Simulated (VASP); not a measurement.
# CoCl (a cell with a defect) in VASP: single point with r2SCAN

Aim: the single point of CoCl (a cell with a defect) with r2SCAN.

Program: VASP 6.6.1. These are calculated values, not measurements. Logs are shortened: lines on timing, memory, paths and dates and some standing lists are left out, and cuts for length are marked.

## (1) The structure

The cell holds a defect, 8 atoms: a = 6.333 Å, b = 3.620 Å, c = 6.333 Å, α = 73.70°, β = 59.79°, γ = 90.68°.

The cell was built by a generator and needn't be a form met in nature.

## (2) Single point, r2SCAN

POSCAR

```
CoCl
1.0
    5.5034940000      3.1340320000      0.0255170000
   -1.8286580000      3.1239170000      0.0020450000
    1.8542770000      3.1420990000      5.1767980000
Cl Co
4 4
Direct
    0.0700050000      0.3396990000      0.1952080000
    0.4610360000      0.0727140000      0.8041180000
    0.0022210000      0.6455080000      0.7084650000
    0.2196740000      0.2620310000      0.5183150000
    0.5555460000      0.8539360000      0.2301890000
    0.9842150000      0.0156210000      0.9804910000
    0.5354240000      0.4879250000      0.0240160000
    0.7660300000      0.7978060000      0.4807640000
```

INCAR.step1

```
  PREC = Accurate
  ENCUT = 520
  ISMEAR = -5
  SIGMA = 0.1
  LREAL = False
  LASPH = True
  NELM = 100
  NBANDS = 42
  GGA = PE
  ALGO = Normal
  EDIFF = 1E-4
  LWAVE = True
  LCHARG = False
```

INCAR.step2

```
  PREC = Accurate
  ENCUT = 520
  EDIFF = 1E-6
  ISMEAR = -5
  SIGMA = 0.1
  LREAL = False
  LASPH = True
  NELM = 100
  ALGO = Normal
  ISIF = 2
  LWAVE = False
  LCHARG = False
  METAGGA = R2SCAN
  LMIXTAU = True
  NBANDS = 42
  ISTART = 1
```

KPOINTS

```
Automatic mesh
0
Gamma
  4 5 4
```

Potentials or basis: VASP PAW PBE potentials, release 64 (Cl, Co).

Command:

```sh
cat potpaw_PBE.64/Cl/POTCAR potpaw_PBE.64/Co/POTCAR > POTCAR
cp INCAR.step1 INCAR
mpirun -np 1 vasp_std > vasp.out
cp INCAR.step2 INCAR
mpirun -np 1 vasp_std > vasp.out
```

OUTCAR:

```text
PREC = Accurate
   ENCUT = 520
   EDIFF = 1E-6
   ISMEAR = -5
   LREAL = False
   LASPH = True
   NELM = 100
   ISIF = 2
   METAGGA = R2SCAN
   ISTART = 1

 ion  position               nearest neighbor table
   1  0.070  0.340  0.195-   6 2.27   8 2.29   7 2.56   4 2.61   6 2.65   8 2.83
   2  0.461  0.073  0.804-   7 2.38   8 2.47   7 2.50   6 2.62   8 2.77
   3  0.002  0.646  0.708-   4 2.14   4 2.25   6 2.40   6 2.42   8 2.52   7 2.54
   4  0.220  0.262  0.518-   3 2.14   3 2.25   6 2.39   5 2.50   7 2.59   1 2.61   5 2.78
   5  0.556  0.854  0.230-   7 2.15   6 2.31   7 2.34   4 2.50   8 2.51   4 2.78
   6  0.984  0.016  0.980-   1 2.27   5 2.31   4 2.39   3 2.40   3 2.42   8 2.60   2 2.62   1 2.65

   7  0.535  0.488  0.024-   5 2.15   5 2.34   2 2.38   2 2.50   3 2.54   1 2.56   4 2.59   8 2.82

   8  0.766  0.798  0.481-   1 2.29   2 2.47   5 2.51   3 2.52   6 2.60   2 2.77   7 2.82   1 2.83

  LATTYP: Found a triclinic cell.
 ALAT       =     3.6197861381
 B/A-ratio  =     2.2346011354
 C/A-ratio  =     2.0255883267
 COS(alpha) =     0.0019741302
 COS(beta)  =     0.5039885591
 COS(gamma) =     0.6658822879

  Lattice vectors:

 A1 = (  -1.8286580000,   3.1239170000,   0.0020450000)
 A2 = (  -0.0080990000,   6.2397670000,  -5.1471910000)
 A3 = (  -7.3321520000,  -0.0101150000,  -0.0234720000)

Analysis of symmetry for initial positions (statically):
=====================================================================
 Subroutine PRICEL returns:
 Original cell was already a primitive cell.

 Routine SETGRP: Setting up the symmetry group for a
 triclinic supercell.

 Subroutine GETGRP returns: Found  1 space group operations
 (whereof  1 operations were pure point group operations)
 out of a pool of  2 trial point group operations.

The static configuration has the point symmetry C_1 .

Analysis of symmetry for dynamics (positions and initial velocities):
=====================================================================
 Subroutine PRICEL returns:
 Original cell was already a primitive cell.

 Routine SETGRP: Setting up the symmetry group for a
 triclinic supercell.

 Subroutine GETGRP returns: Found  1 space group operations
 (whereof  1 operations were pure point group operations)
 out of a pool of  2 trial point group operations.

The dynamic configuration has the point symmetry C_1 .

 Subroutine INISYM returns: Found  1 space group operations
 (whereof  1 operations are pure point group operations),
 and found     1 'primitive' translations

----------------------------------------------------------------------------------------

                                     Primitive cell

  volume of cell :     118.3526

  direct lattice vectors                    reciprocal lattice vectors
     5.503494000  3.134032000  0.025517000     0.136587314  0.080018405 -0.097492014
    -1.828658000  3.123917000  0.002045000    -0.136406599  0.240325643 -0.097008101
     1.854277000  3.142099000  5.176798000    -0.000619369 -0.000489356  0.193688470

  length of vectors
     6.333344606  3.619786138  6.333274576     0.185913239  0.292871553  0.193690079

  position of ions in fractional coordinates (direct lattice)
     0.070005000  0.339699000  0.195208000
     0.461036000  0.072714000  0.804118000
     0.002221000  0.645508000  0.708465000
     0.219674000  0.262031000  0.518315000
     0.555546000  0.853936000  0.230189000
     0.984215000  0.015621000  0.980491000
     0.535424000  0.487925000  0.024016000
     0.766030000  0.797806000  0.480764000

  ion indices of the primitive-cell ions
   primitive index   ion index
                 1           1
                 2           2
                 3           3
                 4           4
                 5           5
                 6           6
                 7           7
                 8           8

----------------------------------------------------------------------------------------

 KPOINTS: Automatic mesh

Automatic generation of k-mesh.
 Grid dimensions read from file:
 generate k-points for:    4    5    4

 Generating k-lattice:

  Cartesian coordinates                     Fractional coordinates (reciprocal lattice)
     0.034146828  0.020004601 -0.024373004     0.250000000 -0.000000000  0.000000000
    -0.027281320  0.048065129 -0.019401620     0.000000000  0.200000000 -0.000000000
    -0.000154842 -0.000122339  0.048422118     0.000000000 -0.000000000  0.250000000

  Length of vectors
     0.046478310  0.058574311  0.048422520

  Shift w.r.t. Gamma in fractional coordinates (k-lattice)
     0.000000000  0.000000000  0.000000000

 TETIRR: Found    240 inequivalent tetrahedra from      480

 Subroutine IBZKPT returns following result:
 ===========================================

 Found     42 irreducible k-points:

 Following reciprocal coordinates:
            Coordinates               Weight
  0.000000  0.000000  0.000000      1.000000
  0.250000  0.000000  0.000000      2.000000
  0.500000  0.000000  0.000000      1.000000
 -0.000000  0.200000  0.000000      2.000000
  0.250000  0.200000 -0.000000      2.000000
  0.500000  0.200000 -0.000000      2.000000
[... 16 lines left out ...]
 -0.250000  0.400000  0.250000      2.000000
  0.000000 -0.400000  0.250000      2.000000
 [... further k-points ...]
   k-points           NKPTS =     42   k-points in BZ     NKDIM =     42   number of bands    NBANDS=     42
   number of dos      NEDOS =    301   number of ions     NIONS =      8
   total plane-waves  NPLWV =  64512
   dimension x,y,z NGX =    48 NGY =   28 NGZ =   48
   dimension x,y,z NGXF=    96 NGYF=   56 NGZF=   96
   ions per type =               4   4
   NGX,Y,Z   is equivalent  to a cutoff of  12.60, 12.86, 12.60 a.u.
   NGXF,Y,Z  is equivalent  to a cutoff of  25.20, 25.72, 25.20 a.u.
 SYSTEM =  unknown system
   PREC   = accura    normal or accurate (medium, high low for compatibility)
   ISTART =      1    job   : 0-new  1-cont  2-samecut
   ICHARG =      0    charge: 1-file 2-atom 10-const
   ISPIN  =      1    spin polarized calculation?
   LNONCOLLINEAR =      F non collinear calculations
   LSORBIT =      F    spin-orbit coupling
   LASPH  =      T    aspherical Exc in radial PAW
   ENCUT  =  520.0 eV  38.22 Ry    6.18 a.u.  11.78  6.73 11.78*2*pi/ulx,y,z
   NELM   =    100;   NELMIN=  2; NELMDL=  0     # of ELM steps
   EDIFF  = 0.1E-05   stopping-criterion for ELM
   LREAL  =      F    real-space projection
   EDIFFG = 0.1E-04   stopping-criterion for IOM
   NSW    =      0    number of steps for IOM
   IBRION =     -1    ionic relax: 0-MD 1-quasi-New 2-CG
   NFREE  =      0    steps in history (QN), initial steepest desc. (CG)
   ISIF   =      2    stress and relaxation
   ISYM   =      2    0-nonsym 1-usesym 2-fastsym
   POTIM  = 0.5000    time-step for ionic-motion
   TEBEG  =    0.0;   TEEND  =   0.0 temperature during run
   PSTRESS=    0.0 pullay stress
   NELECT =      64.0000    total number of electrons
   NUPDOWN=      -1.0000    fix difference up-down
   EMIN   =  10.00;   EMAX   =-10.00  energy-range for DOS
   EFERMI =   0.00;   METHOD = LEGACY
   ISMEAR =    -5;   SIGMA  =   0.10  broadening in eV -4-tet -1-fermi 0-gaus
   EFERMI_NEDOS =   21; number of points for ismear=-14 and -15
   IALGO  =     38    algorithm
   IMIX   =      4    mixing-type and parameters
     AMIX     =   0.40;   BMIX     =  1.00
     AMIX_MAG =   1.60;   BMIX_MAG =  1.00
  volume/ion in A,a.u.               =      14.79        99.84
  Fermi-wavevector in a.u.,A,eV,Ry     =   1.333754  2.520429 24.203382  1.778898
  Thomas-Fermi vector in A             =   2.462588
   LORBIT       =      0    0 simple, 1 ext, 2 COOP (PROOUT), +10 PAW based schemes
   METAGGA = R2SCAN    functional components
   LHFCALC =     F    Hartree Fock is set to
   AEXX    =    0.0000 exact exchange contribution
   IVDW    =     0    specifies the selected vdW correction
   LEPSILON=     F    determine dielectric tensor
   LRPA    =     F    only Hartree local field effects (RPA)
 non-spin polarized calculation
 Fermi weights with tetrahedron method with Bloechl corrections
  energy-cutoff  :      520.00
  volume of cell :      118.35
 maximum number of plane-waves:      3200
   NGX = 23   NGY = 13   NGZ = 23

 number of electron      64.0000008 magnetization

 Free energy of the ion-electron system (eV)
  ---------------------------------------------------
  ext. energy  EPLUGINS =         0.00000000
  ---------------------------------------------------
  free energy    TOTEN  =       -69.64785090 eV

  energy without entropy =      -69.64785090  energy(sigma->0) =      -69.64785090

 E-fermi :   7.7016     XC(G=0): -11.9147

 val. band max:        7.7140764722   @ k =   0.2500   0.4000   0.2500
 cond. band min:       7.6869446991   @ k =   0.0000   0.0000   0.0000
 fundamental gap:     -0.0271317732
 Fermi energy:         7.7016400933

 k-point     1 :       0.0000    0.0000    0.0000
  band No.  band energies     occupation
      1     -13.2987      2.00000
      2     -10.8081      2.00000
      3      -9.8998      2.00000
      4      -8.2643      2.00000
      5      -1.5292      2.00000
      6      -1.3450      2.00000
[... 34 lines left out ...]
     41      14.0868      0.00000
     42      14.5850      0.00000

 k-point     2 :       0.2500    0.0000    0.0000
  band No.  band energies     occupation
      1     -13.2806      2.00000
      2     -10.7890      2.00000
      3      -9.9747      2.00000
      4      -8.2701      2.00000
      5      -1.4578      2.00000
      6      -1.3175      2.00000
[... 34 lines left out ...]
     41      13.3739      0.00000
     42      14.0787      0.00000

 k-point     3 :       0.5000    0.0000    0.0000
  band No.  band energies     occupation
      1     -13.2621      2.00000
      2     -10.7644      2.00000
      3     -10.0549      2.00000
      4      -8.2760      2.00000
      5      -1.4042      2.00000
      6      -1.2634      2.00000
[... 34 lines left out ...]
     41      13.0969      0.00000
     42      13.3689      0.00000

 k-point     4 :      -0.0000    0.2000    0.0000
  band No.  band energies     occupation
      1     -12.9533      2.00000
      2     -10.6711      2.00000
      3      -9.9221      2.00000
      4      -8.8399      2.00000
      5      -1.8773      2.00000
      6      -1.1267      2.00000
[... 844 lines left out ...]
     41      12.7650      0.00000
     42      13.7666      0.00000

 k-point    23 :      -0.2500    0.4000    0.2500
  band No.  band energies     occupation
      1     -11.9926      2.00000
      2     -10.6335      2.00000
      3     -10.1150      2.00000
      4      -9.8386      2.00000
      5      -1.7959      2.00000
      6      -0.7536      2.00000
[... 34 lines left out ...]
     41      13.0638      0.00000
     42      13.7499      0.00000

 k-point    24 :       0.0000   -0.4000    0.2500
  band No.  band energies     occupation
      1     -11.9528      2.00000
      2     -10.6749      2.00000
      3     -10.2549      2.00000
      4      -9.7045      2.00000
      5      -1.8115      2.00000
      6      -0.7041      2.00000
[... 34 lines left out ...]
     41      13.4523      0.00000
     42      14.2571      0.00000

 [... further k-points ...]
[... 5 lines left out ...]
  --------------------------------------------------------------------------------------
  -------------------------------------------------------------------------------------
  Total        5.6510238      7.9389925      4.4209612     -3.4558996      2.0167514     -1.6848326
  in kB       76.4997422    107.4727166     59.8479852    -46.7836343     27.3014178    -22.8081259
  external PRESSURE =      81.2734813 kB  Pullay stress =       0.0000000 kB

 VOLUME and BASIS-vectors are now :
 -----------------------------------------------------------------------------
  energy-cutoff  :      520.00
  volume of cell :      118.35
      direct lattice vectors                 reciprocal lattice vectors
     5.503494000  3.134032000  0.025517000     0.136587314  0.080018405 -0.097492014
    -1.828658000  3.123917000  0.002045000    -0.136406599  0.240325643 -0.097008101
     1.854277000  3.142099000  5.176798000    -0.000619369 -0.000489356  0.193688470

 POSITION                                       TOTAL-FORCE (eV/Angst)
 -----------------------------------------------------------------------------------
      0.12605      1.89395      1.01303        -2.222510     -1.282477     -0.084493
      3.89540      4.19867      4.17467         1.773039      0.562386     -0.790857
      0.14550      4.24954      3.66896        -4.299230     -1.387659      5.827228
      1.69091      3.13563      2.68935         4.614383      2.159437     -5.075180
      1.92272      5.13200      1.20756         0.132004      1.019636      0.990042
      7.20616      6.21416      5.10095        -0.247366     -0.295820     -0.026554
      2.09899      3.27773      0.13899         0.580116     -0.570294     -0.724244
      3.64840      6.40365      2.51000        -0.330435     -0.205210     -0.115942
 -----------------------------------------------------------------------------------
    total drift:                                0.002797      0.000953      0.002603

  FREE ENERGIE OF THE ION-ELECTRON SYSTEM (eV)
  ---------------------------------------------------
  free  energy   TOTEN  =       -69.6478508983 eV

  energy  without entropy=      -69.6478508983  energy(sigma->0) =      -69.64785090
```

Wall time 12 min (1 thread of Intel Xeon 6975P-C (Granite Rapids), shared host); peak memory 0.35 GiB.

Results:

```yaml
Free_energy: -69.6479 eV
Pressure: 8.1 GPa
Largest_force: 7.373 eV/Å
Band_gap_on_the_k_mesh: none (metal or under the smearing width)
```

Forces on the atoms (eV/Å):
```
Cl  -2.223 -1.282 -0.084
Cl   1.773  0.562 -0.791
Cl  -4.299 -1.388  5.827
Cl   4.614  2.159 -5.075
Co   0.132  1.020  0.990
Co  -0.247 -0.296 -0.027
Co   0.580 -0.570 -0.724
Co  -0.330 -0.205 -0.116
```

Stress tensor (GPa, compression positive):
```
 7.65 -4.68 -2.28
-4.68 10.75  2.73
-2.28  2.73  5.98
```

Caveat: the k mesh is coarse (spacing up to 0.37 Å⁻¹), so the values aren't converged; the PAW data sets were made with another functional, which shifts forces and pressure a little; the run has no spin polarisation; semilocal functionals often make such compounds metallic where correlation or magnetic order opens a gap, which also shifts bond lengths; tetrahedron occupations give inexact forces and stress in metals. Spin polarisation is off, so any magnetic state and its effect on volume and gap are missing.
